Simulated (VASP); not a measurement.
Method: PBEsol GGA, VASP's PBE PAW potentials (set 64) (plane waves; VASP 6.6.1).

VASP ran on this input.

File POSCAR:
```
Li4WO5
6.5575590
 -0.5000000237   0.5000000261   0.3117516770
  0.5000000237  -0.5000000261   0.3117516770
  0.5000000261   0.5000000237  -0.3117516770
Li W O
4 1 5
direct
  0.8151126176   0.3994985367   0.2144575354
  0.3994985367   0.1850410014   0.5843859191
  0.1850410014   0.6006550823   0.7855424646
  0.6006550823   0.8151126176   0.4156140809
  0.9885736736   0.9885736736   0.0000000000
  0.2773085150   0.9146200128   0.1860074288
  0.9146200128   0.7286125840   0.6373114978
  0.7286125840   0.0913010863   0.8139925712
  0.0913010863   0.2773085150   0.3626885022
  0.5018668903   0.5018668903   0.0000000000
```

INCAR:
```
SYSTEM = Li4WO5
PREC = Accurate
ENCUT = 520
EDIFF = 1E-7
NELM = 100
ALGO = Normal
LREAL = .FALSE.
LASPH = .TRUE.
ISMEAR = 0
SIGMA = 0.01
GGA = PS
LMAXMIX = 6
LWAVE = .FALSE.
LCHARG = .FALSE.
LCALCPOL = .TRUE.
DIPOL = 0.123 0.137 0.151
ISIF = 2
```

File KPOINTS:
```
Automatic mesh
0
Gamma
7 7 7
0 0 0
```

POTCAR, in this order: Li_sv W_sv O (PBE.64 set). Program: vasp_std.

What VASP printed:

### OSZICAR
```
       N       E                     dE             d eps       ncg     rms          rms(c)
DAV:   1     0.539616125132E+03    0.53962E+03   -0.29267E+04  3536   0.183E+03
DAV:   2    -0.345038233329E+02   -0.57412E+03   -0.56023E+03  4140   0.505E+02
DAV:   3    -0.797416256062E+02   -0.45238E+02   -0.45099E+02  5086   0.130E+02
DAV:   4    -0.830034544427E+02   -0.32618E+01   -0.32514E+01  5640   0.288E+01
DAV:   5    -0.832063522710E+02   -0.20290E+00   -0.20287E+00  5096   0.519E+00    0.503E+01
DAV:   6    -0.702166192723E+02    0.12990E+02   -0.59188E+01  4066   0.506E+01    0.120E+01
DAV:   7    -0.700574728252E+02    0.15915E+00   -0.57030E+00  4196   0.137E+01    0.113E+01
DAV:   8    -0.699624242617E+02    0.95049E-01   -0.11477E+00  4186   0.806E+00    0.372E+00
DAV:   9    -0.699072386209E+02    0.55186E-01   -0.20304E-01  4370   0.317E+00    0.851E-01
DAV:  10    -0.699061860828E+02    0.10525E-02   -0.32824E-02  5144   0.926E-01    0.264E-01
DAV:  11    -0.699061566020E+02    0.29481E-04   -0.22949E-03  4530   0.369E-01    0.819E-02
DAV:  12    -0.699062274905E+02   -0.70888E-04   -0.34318E-04  4698   0.118E-01    0.188E-02
DAV:  13    -0.699062296973E+02   -0.22069E-05   -0.16957E-05  4808   0.306E-02    0.508E-03
DAV:  14    -0.699062299241E+02   -0.22677E-06   -0.38605E-06  4520   0.118E-02    0.278E-03
DAV:  15    -0.699062299026E+02    0.21458E-07   -0.75598E-07  3914   0.572E-03
   1 F= -.69906230E+02 E0= -.69906230E+02  d E =-.394861E-48
```

OUTCAR:
```
------------------------ aborting loop because EDIFF is reached ----------------------------------------
  FORCE on cell =-STRESS in cart. coord.  units (eV):
  Direction    XX          YY          ZZ          XY          YZ          ZX
  --------------------------------------------------------------------------------------
  Total        0.7255313      0.7255313     -3.1994904      0.0000000      0.0000000      0.0000000
  in kB       13.2230396     13.2230396    -58.3117300      0.0000001      0.0000000      0.0000000
  external PRESSURE =     -10.6218836 kB  Pullay stress =       0.0000000 kB
  volume of cell :       87.91
      direct lattice vectors                 reciprocal lattice vectors
    -3.278779655  3.278779671  2.044330015     0.000000000  0.152495761  0.244578907
     3.278779655 -3.278779671  2.044330015     0.152495761 -0.000000000  0.244578907
     3.278779671  3.278779655 -2.044330015     0.152495761  0.152495761  0.000000000
 POSITION                                       TOTAL-FORCE (eV/Angst)
 -----------------------------------------------------------------------------------
     -0.65955      2.06587      2.04464         0.047980     -0.108526      0.006660
      1.21291      2.61923      0.00031         0.108526      0.047980      0.006660
      3.93833      1.21291      0.00031        -0.047980      0.108526      0.006660
      2.06587      0.65955      2.04464        -0.108526     -0.047980      0.006660
      0.00000      0.00000      4.04194        -0.000000     -0.000000     -0.543646
      2.69948     -1.47973      2.05643        -0.066707      0.264338      0.051972
      1.47973      2.69948      2.05643        -0.264338     -0.066707      0.051972
      0.57930      4.75851      0.01210         0.066707     -0.264338      0.051972
      1.79905      0.57930      0.01210         0.264338      0.066707      0.051972
      0.00000      0.00000      2.05196        -0.000000     -0.000000      0.309117
 -----------------------------------------------------------------------------------
    total drift:                                0.000000      0.000000      0.000330
  FREE ENERGIE OF THE ION-ELECTRON SYSTEM (eV)
  ---------------------------------------------------
  free  energy   TOTEN  =       -69.9062299026 eV

  energy  without entropy=      -69.9062299026  energy(sigma->0) =      -69.90622990

            Ionic dipole moment: p[ion]=(    -0.78691     4.35422    -6.65958 ) |e| Angst

 Total electronic dipole moment: p[elc]=(    -0.00000     0.00000    -0.21609 ) |e| Angst
```
(Selected blocks of OUTCAR.)

The structure comes from a computed database's Li4WO5 entry (I4); how it stands against other phases isn't given here. The atoms here don't sit at their relaxed places: they were moved 0.7 of the way from the polar structure to a centrosymmetric one, as a step on a path for the polarization, and held there. Hence the large forces.
